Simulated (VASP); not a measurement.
A convergence study with VASP on NiSi2 (space group no. 225 when undisturbed): a few settings are varied, all else stays as given below, so the limit is that of these other settings. One atom is moved off its site, so that forces are finite.

```
NiSi2
1.0
    0.00000     2.69688     2.69688
    2.69688     0.00000     2.69688
    2.69688     2.69688     0.00000
Si Ni
2 1
Direct
  0.25000   0.25000   0.25000
  0.75000   0.75000   0.75000
  0.00927   0.00927   0.99073
```

Method: PBE GGA, VASP's PBE PAW potentials (set 64) (plane waves; VASP 6.6.1). The last row used: 300 eV cut-off, 11×11×11 Γ-centred mesh, Gaussian smearing of 0.10 eV, potentials Si Ni.

```csv
setting,E (eV/atom),pressure (GPa),largest force (eV/Å),irreducible k-points
EDIFF = 1E-01,-5.7791,19.40,0.513,126
EDIFF = 1E-02,-5.7787,4.33,0.523,126
EDIFF = 1E-03,-5.7788,3.40,0.519,126
EDIFF = 1E-04,-5.7788,4.89,0.518,126
EDIFF = 1E-05,-5.7788,4.28,0.518,126
EDIFF = 1E-06,-5.7788,4.11,0.518,126
EDIFF = 1E-07,-5.7788,4.26,0.519,126
EDIFF = 1E-08,-5.7788,4.27,0.519,126
EDIFF = 1E-10,-5.7788,4.27,0.519,126
```

The energy hardly changes from EDIFF = 1E-02 on, whereas the pressure still scatters, without a trend, down to 1E-06 and is steady only from 1E-07 on. Pressures at looser thresholds carry this noise of the unfinished self-consistency.

Left out are rungs that failed or repeat a setting and relaxations that didn't move; long series are thinned to 24 rows.

The structure is a typed NiSi2 crystal (space group no. 225). The cell was not relaxed at this level, it is distorted from the ideal structure. The run is not spin-polarised, so no magnetic state was tried.
